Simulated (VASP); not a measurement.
Energy against volume of IrO2 (rutile). Computed with PBE GGA with D3 dispersion (Becke-Johnson damping), VASP's PBE PAW potentials (set 64) (plane waves; VASP). Run with 520 eV cut-off, 7×7×10 Γ-centred mesh, first-order Methfessel-Paxton smearing of 0.10 eV, potentials Ir O.

Shape and ions are relaxed at each volume.

| V (Å³/atom) | E (eV/atom) |
|---|---|
| 10.483 | -7.27712 |
| 10.807 | -7.28665 |
| 11.131 | -7.27945 |
| 11.455 | -7.25819 |

Question: Fit these four points and predict the energy of the run at 10.158 Å³/atom.

Answer: A cubic in V^(−2/3), the third-order Birch-Murnaghan form, passes through the four points with V0 = 10.82 Å³/atom and B0 = 274 GPa, and gives -7.2476 eV/atom there. The run gave -7.2477 eV/atom, -0.2 meV/atom from the fit; all five points give B0 = 273 GPa.

The compound is IrO2 in the rutile structure. It was relaxed first.
